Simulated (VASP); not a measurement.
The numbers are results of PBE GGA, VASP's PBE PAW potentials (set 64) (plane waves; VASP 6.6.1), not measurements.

A VASP calculation is set up with these files.

### INCAR
```
! general
SYSTEM      =  MnPd
PREC        =  Accurate
ENCUT       =  400
LREAL       =  F   ! projection in real space or not
LASPH       =  T   ! aspherical one-centre terms

! electronic loop
EDIFF       =  1E-7
NELM        =  100   ! most electronic steps
ALGO        =  Normal   ! blocked Davidson
LMAXMIX     =  4

! smearing
ISMEAR      =  -5   ! tetrahedra, Bloechl

! functional
GGA         =  PE   ! PBE
GGA_COMPAT  =  F

! spin
ISPIN       =  2   ! spin-polarised

! output
LWAVE       =  F
LCHARG      =  T
LORBIT      =  10
```

### POSCAR
```
MnPd
2.983170
  0.9999999248   0.0000000000   0.0000000000
  0.0000000000   0.9999999248   0.0000000000
  0.0000000000   0.0000000000   1.1375776149
Mn Pd
1 1
Cart
  0.0000000000   0.0000000000   0.0000000000
  0.4999999624   0.4999999624   0.5687888075
```

File KPOINTS:
```
Automatic mesh
0
Gamma
  14 14 12
0 0 0
```

POTCAR, in this order: Mn_pv Pd (PBE.64 set). Program: vasp_std. The INCAR's line for the spin-polarised start is left out here.

What VASP printed:

### OSZICAR
```
       N       E                     dE             d eps       ncg     rms          rms(c)
DAV:   1     0.154093482051E+03    0.15409E+03   -0.11326E+04 17730   0.126E+03
DAV:   2    -0.113745989391E+02   -0.16547E+03   -0.16093E+03 17584   0.340E+02
DAV:   3    -0.157327550637E+02   -0.43582E+01   -0.43311E+01 18548   0.653E+01
DAV:   4    -0.157810164836E+02   -0.48261E-01   -0.48243E-01 18828   0.655E+00
DAV:   5    -0.157821245501E+02   -0.11081E-02   -0.11079E-02 18958   0.104E+00    0.126E+01
DAV:   6    -0.163601932041E+02   -0.57807E+00   -0.31857E+01 17797   0.545E+01    0.196E+01
DAV:   7    -0.145438068076E+02    0.18164E+01   -0.15769E+01 18108   0.488E+01    0.651E+00
DAV:   8    -0.145833350484E+02   -0.39528E-01   -0.61863E-01 18141   0.851E+00    0.314E+00
DAV:   9    -0.145747977637E+02    0.85373E-02   -0.91041E-02 17765   0.340E+00    0.181E+00
DAV:  10    -0.145698324547E+02    0.49653E-02   -0.14876E-02 18707   0.116E+00    0.741E-01
DAV:  11    -0.145703850546E+02   -0.55260E-03   -0.27154E-03 18005   0.447E-01    0.178E-01
DAV:  12    -0.145704885041E+02   -0.10345E-03   -0.36900E-04 18139   0.286E-01    0.434E-02
DAV:  13    -0.145705017604E+02   -0.13256E-04   -0.36407E-05 18180   0.628E-02    0.216E-02
DAV:  14    -0.145705067990E+02   -0.50387E-05   -0.52040E-06 18486   0.232E-02    0.606E-03
DAV:  15    -0.145705066250E+02    0.17410E-06   -0.89955E-07 17985   0.980E-03    0.165E-03
DAV:  16    -0.145705056083E+02    0.10167E-05   -0.12189E-07 11055   0.423E-03    0.856E-04
DAV:  17    -0.145705050209E+02    0.58743E-06   -0.28368E-08  8833   0.188E-03    0.440E-04
DAV:  18    -0.145705052045E+02   -0.18365E-06   -0.78368E-09  8802   0.124E-03    0.187E-04
DAV:  19    -0.145705052610E+02   -0.56548E-07   -0.83193E-10  8773   0.327E-04
   1 F= -.14570505E+02 E0= -.14570505E+02  d E =0.000000E+00  mag=     4.4280
```

### OUTCAR
```
------------------------ aborting loop because EDIFF is reached ----------------------------------------
  FORCE on cell =-STRESS in cart. coord.  units (eV):
  Direction    XX          YY          ZZ          XY          YZ          ZX
  --------------------------------------------------------------------------------------
  Total       -0.0126005     -0.0126005     -0.0399364      0.0000000      0.0000000      0.0000000
  in kB       -0.6684741     -0.6684741     -2.1186746      0.0000000      0.0000000      0.0000000
  external PRESSURE =      -1.1518742 kB  Pullay stress =       0.0000000 kB
  volume of cell :       30.20
      direct lattice vectors                 reciprocal lattice vectors
     2.983169776  0.000000000  0.000000000     0.335213908  0.000000000  0.000000000
     0.000000000  2.983169776  0.000000000     0.000000000  0.335213908  0.000000000
     0.000000000  0.000000000  3.393587414     0.000000000  0.000000000  0.294673417
  FREE ENERGIE OF THE ION-ELECTRON SYSTEM (eV)
  ---------------------------------------------------
  free  energy   TOTEN  =       -14.5705052610 eV

  energy  without entropy=      -14.5705052610  energy(sigma->0) =      -14.57050526

 total charge

# of ion       s       p       d       tot
------------------------------------------
    1        0.316   6.224   4.916  11.456
    2        0.522   0.488   8.496   9.506
--------------------------------------------------
tot          0.838   6.712  13.413  20.963

 magnetization (x)

# of ion       s       p       d       tot
------------------------------------------
    1        0.026   0.019   3.896   3.941
    2       -0.036  -0.017   0.371   0.318
--------------------------------------------------
tot         -0.010   0.002   4.266   4.259
```
(Selected blocks of OUTCAR.)

The run has a spin-polarised start. Other spin orders were not tried in this run.

The structure comes from a computed database's MnPd entry (P4/mmm); how it stands against other phases isn't given here. It was relaxed first.
